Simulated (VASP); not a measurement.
```yaml
crystal:
  lattice:
    - [0.00000, 2.46731, 2.38796]
    - [2.49685, 0.00000, 2.38796]
    - [2.49685, 2.46731, 0.00000]
  atoms:
    - { symbol: Y, position: [0.00000, 0.00000, 0.00000] }
    - { symbol: N, position: [0.49537, 0.50463, 0.50463] }
```

The base run (VASP): PBE GGA, plane waves, VASP's PBE PAW potentials (set 64). Numerical set-up: 520 eV cut-off, 8×8×8 Γ-centred mesh, Gaussian smearing of 0.050 eV, potentials Y_sv N.

One setting is varied; ΔE counts from the base run. The base run took about 20 core-seconds. Times come from single runs on busy shared machines, so they are rough: good to a factor of about 2.

Pressures at a finite cut-off, here 520 eV, hold a Pulay part, which wasn't tested here.

```
setting         cost over the base run  electronic steps  ΔE (meV/atom)  pressure (GPa)
--------------  ----------------------  ----------------  -------------  --------------
SYMPREC = 1E-3    within a factor of 2                13            0.0            0.96
base run                     reference                13            0.0            0.96
ISYM = 1          within a factor of 2                13            0.0            0.96
ISYM = 0                 about 2 times                13            0.0            0.96
ISYM = -1                about 5 times                13            0.0            0.96
```

Left out are runs that failed, have no time on record or changed the cell.

The compound is YN in the rock salt structure. The cell was not relaxed at this level, it is distorted from the ideal structure.
